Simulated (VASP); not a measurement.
# BaYb2N4 (I4/mmm) in VASP: single point with PBE

Aim: the single point of BaYb2N4 with PBE.

All numbers are computed with VASP 6.6.1; they aren't measurements. Logs are shortened: lines on timing, memory, paths and dates and some standing lists are left out, and cuts for length are marked.

## 1. The cell of the first run

It takes space group I4/mmm (No. 139, tetragonal). The conventional cell has a = 5.784 Å, b = 5.784 Å, c = 6.278 Å, α = 90.00°, β = 90.00°, γ = 90.00°. Ba (site symmetry 4/mmm) is surrounded by 4 N at 2.27 Å. Around Yb (site symmetry -4m2) lie 8 N at 2.59 Å. Around N (site symmetry m2m) lie 1 Ba at 2.27 Å and 2 N at 2.57 Å and 4 Yb at 2.59 Å.

The cell was built by a generator and needn't be a form met in nature.

## 2. Single point, PBE (species swapped into the ErV2Ga4 type (I4/mmm, No. 139))

Input file INCAR:

```
SYSTEM = BaYb2N4
ALGO     = Normal         ! electronic algorithm
EDIFF    = 1E-7           ! SCF threshold, eV
ENCUT    = 520            ! plane-wave cutoff, eV
GGA      = PE             ! functional
ISIF     = 2              ! what is computed and relaxed
ISMEAR   = 0              ! smearing method
LASPH    = .TRUE.         ! aspherical terms in the spheres
LCHARG   = .FALSE.        ! write CHGCAR
LREAL    = .FALSE.        ! projectors in reciprocal space
LWAVE    = .FALSE.        ! write WAVECAR
NBANDS   = 48             ! bands
NELM     = 100            ! most SCF steps
PREC     = Accurate       ! precision mode
SIGMA    = 0.1            ! smearing width, eV
```

Input file KPOINTS:

```
k-points
0
G
  4 4 4
  0 0 0
```

Input file POSCAR:

```
BaYb2N4
1.0
   -2.8922493846      2.8922493846      3.1387511494
    2.8922493846     -2.8922493846      3.1387511494
    2.8922493846      2.8922493846     -3.1387511494
Ba Yb N
1 2 4
Direct
    0.0000000000      0.0000000000      0.0000000000
    0.7500000000      0.2500000000      0.5000000000
    0.2500000000      0.7500000000      0.5000000000
    0.2780714707      0.2780714707      0.5561429413
    0.2780714707      0.7219285293      0.0000000000
    0.7219285293      0.7219285293      0.4438570587
    0.7219285293      0.2780714707      0.0000000000
```

Potentials or basis: VASP PAW PBE potentials, release 64 (Ba_sv, Yb, N).

Started as:

```console
$ cat potpaw_PBE.64/Ba_sv/POTCAR potpaw_PBE.64/Yb/POTCAR potpaw_PBE.64/N/POTCAR > POTCAR
$ mpirun -np 1 vasp_std > vasp.out
```

OUTCAR:

```text
SYSTEM = BaYb2N4
   EDIFF = 1E-7
   ENCUT = 520
   GGA = PE
   ISIF = 2
   ISMEAR = 0
   LASPH = .TRUE.
   LREAL = .FALSE.
   NELM = 100
   PREC = Accurate

 ion  position               nearest neighbor table
   1  0.000  0.000  0.000-   4 2.27   6 2.27   7 2.27   5 2.27   3 3.29   2 3.29   3 3.29   2 3.29
                             2 3.29   3 3.29   2 3.29   3 3.29
   2  0.750  0.250  0.500-   4 2.59   6 2.59   5 2.59   7 2.59   7 2.59   5 2.59   6 2.59   4 2.59
                             3 3.14   3 3.14   1 3.29   1 3.29   1 3.29   1 3.29
   3  0.250  0.750  0.500-   4 2.59   6 2.59   5 2.59   7 2.59   5 2.59   7 2.59   6 2.59   4 2.59
                             2 3.14   2 3.14   1 3.29   1 3.29   1 3.29   1 3.29
   4  0.278  0.278  0.556-   1 2.27   3 2.59   2 2.59   3 2.59   2 2.59
   5  0.278  0.722  0.000-   1 2.27   2 2.59   3 2.59   3 2.59   2 2.59
   6  0.722  0.722  0.444-   1 2.27   2 2.59   3 2.59   2 2.59   3 2.59
   7  0.722  0.278  0.000-   1 2.27   3 2.59   2 2.59   2 2.59   3 2.59

  LATTYP: Found a body centered tetragonal cell.
 ALAT       =     5.7844987692
 C/A-ratio  =     1.0852283922

  Lattice vectors:

 A1 = (  -2.8922493846,   2.8922493846,   3.1387511494)
 A2 = (   2.8922493846,  -2.8922493846,   3.1387511494)
 A3 = (   2.8922493846,   2.8922493846,  -3.1387511494)

Analysis of symmetry for initial positions (statically):
=====================================================================
 Subroutine PRICEL returns:
 Original cell was already a primitive cell.

 Routine SETGRP: Setting up the symmetry group for a
 body centered tetragonal supercell.

 Subroutine GETGRP returns: Found 16 space group operations
 (whereof 16 operations were pure point group operations)
 out of a pool of 16 trial point group operations.

The static configuration has the point symmetry D_4h.

Analysis of symmetry for dynamics (positions and initial velocities):
=====================================================================
 Subroutine PRICEL returns:
 Original cell was already a primitive cell.

 Routine SETGRP: Setting up the symmetry group for a
 body centered tetragonal supercell.

 Subroutine GETGRP returns: Found 16 space group operations
 (whereof 16 operations were pure point group operations)
 out of a pool of 16 trial point group operations.

The dynamic configuration has the point symmetry D_4h.

 Subroutine INISYM returns: Found 16 space group operations
 (whereof 16 operations are pure point group operations),
 and found     1 'primitive' translations

----------------------------------------------------------------------------------------

                                     Primitive cell

  volume of cell :     105.0240

  direct lattice vectors                    reciprocal lattice vectors
    -2.892249385  2.892249385  3.138751149     0.000000000  0.172875826  0.159299026
     2.892249385 -2.892249385  3.138751149     0.172875826  0.000000000  0.159299026
     2.892249385  2.892249385 -3.138751149     0.172875826  0.172875826  0.000000000

  length of vectors
     5.155770726  5.155770726  5.155770726     0.235079201  0.235079201  0.244483337

  position of ions in fractional coordinates (direct lattice)
     0.000000000  0.000000000  0.000000000
     0.750000000  0.250000000  0.500000000
     0.250000000  0.750000000  0.500000000
     0.278071471  0.278071471  0.556142941
     0.278071471  0.721928529  0.000000000
     0.721928529  0.721928529  0.443857059
     0.721928529  0.278071471  0.000000000

  ion indices of the primitive-cell ions
   primitive index   ion index
                 1           1
                 2           2
                 3           3
                 4           4
                 5           5
                 6           6
                 7           7

----------------------------------------------------------------------------------------

 KPOINTS: k-points

Automatic generation of k-mesh.
 Grid dimensions read from file:
 generate k-points for:    4    4    4

 Generating k-lattice:

  Cartesian coordinates                     Fractional coordinates (reciprocal lattice)
     0.000000000  0.043218956  0.039824756     0.250000000  0.000000000  0.000000000
     0.043218956  0.000000000  0.039824756     0.000000000  0.250000000  0.000000000
     0.043218956  0.043218956  0.000000000     0.000000000  0.000000000  0.250000000

  Length of vectors
     0.058769800  0.058769800  0.061120834

  Shift w.r.t. Gamma in fractional coordinates (k-lattice)
     0.000000000  0.000000000  0.000000000

 Subroutine IBZKPT returns following result:
 ===========================================

 Found     13 irreducible k-points:

 Following reciprocal coordinates:
            Coordinates               Weight
  0.000000  0.000000  0.000000      1.000000
  0.250000  0.000000  0.000000      8.000000
  0.500000  0.000000  0.000000      4.000000
  0.250000  0.250000  0.000000      8.000000
  0.500000  0.250000  0.000000     16.000000
 -0.250000  0.250000  0.000000      4.000000
  0.500000  0.500000  0.000000      2.000000
  0.250000  0.250000  0.250000      2.000000
 -0.250000  0.250000  0.250000      4.000000
  0.500000  0.500000  0.250000      4.000000
 -0.250000  0.500000  0.250000      8.000000
 -0.250000 -0.250000  0.250000      2.000000
  0.500000  0.500000  0.500000      1.000000
   k-points           NKPTS =     13   k-points in BZ     NKDIM =     13   number of bands    NBANDS=     48
   number of dos      NEDOS =    301   number of ions     NIONS =      7
   total plane-waves  NPLWV =  64000
   dimension x,y,z NGX =    40 NGY =   40 NGZ =   40
   dimension x,y,z NGXF=    80 NGYF=   80 NGZF=   80
   ions per type =               1   2   4
   NGX,Y,Z   is equivalent  to a cutoff of  12.90, 12.90, 12.90 a.u.
   NGXF,Y,Z  is equivalent  to a cutoff of  25.80, 25.80, 25.80 a.u.
 SYSTEM =  BaYb2N4
   PREC   = accura    normal or accurate (medium, high low for compatibility)
   ISTART =      0    job   : 0-new  1-cont  2-samecut
   ICHARG =      2    charge: 1-file 2-atom 10-const
   ISPIN  =      1    spin polarized calculation?
   LNONCOLLINEAR =      F non collinear calculations
   LSORBIT =      F    spin-orbit coupling
   LASPH  =      T    aspherical Exc in radial PAW
   ENCUT  =  520.0 eV  38.22 Ry    6.18 a.u.   9.59  9.59  9.59*2*pi/ulx,y,z
   NELM   =    100;   NELMIN=  2; NELMDL= -5     # of ELM steps
   EDIFF  = 0.1E-06   stopping-criterion for ELM
   LREAL  =      F    real-space projection
   EDIFFG = 0.1E-05   stopping-criterion for IOM
   NSW    =      0    number of steps for IOM
   IBRION =     -1    ionic relax: 0-MD 1-quasi-New 2-CG
   NFREE  =      0    steps in history (QN), initial steepest desc. (CG)
   ISIF   =      2    stress and relaxation
   ISYM   =      2    0-nonsym 1-usesym 2-fastsym
   POTIM  = 0.5000    time-step for ionic-motion
   TEBEG  =    0.0;   TEEND  =   0.0 temperature during run
   PSTRESS=    0.0 pullay stress
   NELECT =      78.0000    total number of electrons
   NUPDOWN=      -1.0000    fix difference up-down
   EMIN   =  10.00;   EMAX   =-10.00  energy-range for DOS
   EFERMI =   0.00;   METHOD = LEGACY
   ISMEAR =     0;   SIGMA  =   0.10  broadening in eV -4-tet -1-fermi 0-gaus
   EFERMI_NEDOS =   21; number of points for ismear=-14 and -15
   IALGO  =     38    algorithm
   IMIX   =      4    mixing-type and parameters
     AMIX     =   0.40;   BMIX     =  1.00
     AMIX_MAG =   1.60;   BMIX_MAG =  1.00
  volume/ion in A,a.u.               =      15.00       101.25
  Fermi-wavevector in a.u.,A,eV,Ry     =   1.482553  2.801619 29.905110  2.197964
  Thomas-Fermi vector in A             =   2.596325
   LORBIT       =      0    0 simple, 1 ext, 2 COOP (PROOUT), +10 PAW based schemes
   GGA     = PE    functional components
   LHFCALC =     F    Hartree Fock is set to
   AEXX    =    0.0000 exact exchange contribution
   IVDW    =     0    specifies the selected vdW correction
   LEPSILON=     F    determine dielectric tensor
   LRPA    =     F    only Hartree local field effects (RPA)
 non-spin polarized calculation
 Gauss-broadening in eV      SIGMA  =   0.10
  energy-cutoff  :      520.00
  volume of cell :      105.02
 maximum number of plane-waves:      2853
 NGX is ok and might be reduce to    40
   NGX = 19   NGY = 19   NGZ = 19

 number of electron      78.0000020 magnetization

 Free energy of the ion-electron system (eV)
  ---------------------------------------------------
  ext. energy  EPLUGINS =         0.00000000
  ---------------------------------------------------
  free energy    TOTEN  =       -38.60211972 eV

  energy without entropy =      -38.55699660  energy(sigma->0) =      -38.57955816

 E-fermi :   3.0022     XC(G=0): -11.2642

 val. band max:        2.9884055881   @ k =   0.2500   0.2500   0.0000
 cond. band min:       3.0062062518   @ k =  -0.2500   0.2500   0.2500
 fundamental gap:      0.0178006637
 Fermi energy:         3.0021913446

 k-point     1 :       0.0000    0.0000    0.0000
  band No.  band energies     occupation
      1     -48.1528      2.00000
      2     -48.1021      2.00000
      3     -23.5789      2.00000
      4     -20.8175      2.00000
      5     -20.3560      2.00000
      6     -20.3560      2.00000
[... 40 lines left out ...]
     47       8.6829      0.00000
     48       8.7111      0.00000

 k-point     2 :       0.2500    0.0000    0.0000
  band No.  band energies     occupation
      1     -48.1453      2.00000
      2     -48.1095      2.00000
      3     -23.5908      2.00000
      4     -20.7154      2.00000
      5     -20.3577      2.00000
      6     -20.3349      2.00000
[... 40 lines left out ...]
     47       8.7248      0.00000
     48       8.8737      0.00000

 k-point     3 :       0.5000    0.0000    0.0000
  band No.  band energies     occupation
      1     -48.1274      2.00000
      2     -48.1274      2.00000
      3     -23.6028      2.00000
      4     -20.4564      2.00000
      5     -20.4258      2.00000
      6     -20.3547      2.00000
[... 40 lines left out ...]
     47       8.6171      0.00000
     48       8.7033      0.00000

 k-point     4 :       0.2500    0.2500    0.0000
  band No.  band energies     occupation
      1     -48.1281      2.00000
      2     -48.1266      2.00000
      3     -23.6029      2.00000
      4     -20.4515      2.00000
      5     -20.4386      2.00000
      6     -20.3827      2.00000
[... 397 lines left out ...]
     47       8.9090      0.00000
     48       9.6449      0.00000

 k-point    12 :      -0.2500   -0.2500    0.2500
  band No.  band energies     occupation
      1     -48.1289      2.00000
      2     -48.1259      2.00000
      3     -23.5893      2.00000
      4     -20.4298      2.00000
      5     -20.4193      2.00000
      6     -20.4044      2.00000
[... 40 lines left out ...]
     47       8.3524      0.00000
     48       8.6514      0.00000

 k-point    13 :       0.5000    0.5000    0.5000
  band No.  band energies     occupation
      1     -48.1495      2.00000
      2     -48.1049      2.00000
      3     -23.6040      2.00000
      4     -20.8120      2.00000
      5     -20.5010      2.00000
      6     -20.5010      2.00000
[... 40 lines left out ...]
     47       8.7931      0.00000
     48       9.1894      0.00000

------------------------ aborting loop because EDIFF is reached ----------------------------------------

  FORCE on cell =-STRESS in cart. coord.  units (eV):
  Direction    XX          YY          ZZ          XY          YZ          ZX
  --------------------------------------------------------------------------------------
  -------------------------------------------------------------------------------------
  Total        3.0223651      3.0223651      0.2414983      0.0000000      0.0000000      0.0000000
  in kB       46.1072426     46.1072426      3.6841413      0.0000000      0.0000000      0.0000000
  external PRESSURE =      31.9662088 kB  Pullay stress =       0.0000000 kB

 VOLUME and BASIS-vectors are now :
 -----------------------------------------------------------------------------
  energy-cutoff  :      520.00
  volume of cell :      105.02
      direct lattice vectors                 reciprocal lattice vectors
    -2.892249385  2.892249385  3.138751149     0.000000000  0.172875826  0.159299026
     2.892249385 -2.892249385  3.138751149     0.172875826  0.000000000  0.159299026
     2.892249385  2.892249385 -3.138751149     0.172875826  0.172875826  0.000000000

 POSITION                                       TOTAL-FORCE (eV/Angst)
 -----------------------------------------------------------------------------------
      0.00000      0.00000      0.00000        -0.000000      0.000000      0.000000
     -0.00000      2.89225      1.56938        -0.000000      0.000000      0.000000
      2.89225     -0.00000      1.56938         0.000000      0.000000      0.000000
      1.60850      1.60850      0.00000         0.371925      0.371925      0.000000
      1.28375     -1.28375      3.13875        -0.371925      0.371925      0.000000
      1.28375      1.28375      3.13875        -0.371925     -0.371925     -0.000000
     -1.28375      1.28375      3.13875         0.371925     -0.371925     -0.000000
 -----------------------------------------------------------------------------------
    total drift:                                0.000000     -0.000000      0.000000

  FREE ENERGIE OF THE ION-ELECTRON SYSTEM (eV)
  ---------------------------------------------------
  free  energy   TOTEN  =       -38.6021197195 eV

  energy  without entropy=      -38.5569966005  energy(sigma->0) =      -38.57955816
```

Wall time 7.4 min (1 thread of Intel Xeon Platinum 8488C (Sapphire Rapids), shared host); peak memory 0.3 GiB.

Results:

```yaml
Free_energy: -38.6021 eV
Pressure: 3.2 GPa
Largest_force: 0.526 eV/Å
Band_gap_on_the_k_mesh: none (metal or under the smearing width)
```

Forces in eV/Å, atoms in the order of the input:
```
Ba   0.000  0.000  0.000
Yb   0.000  0.000  0.000
Yb   0.000  0.000  0.000
N    0.372  0.372  0.000
N   -0.372  0.372  0.000
N   -0.372 -0.372  0.000
N    0.372 -0.372  0.000
```

Caveat: the k mesh is coarse (spacing up to 0.38 Å⁻¹), so the values aren't converged; without U or exact exchange the f levels are misplaced, which can close gaps and shift moments and volumes.
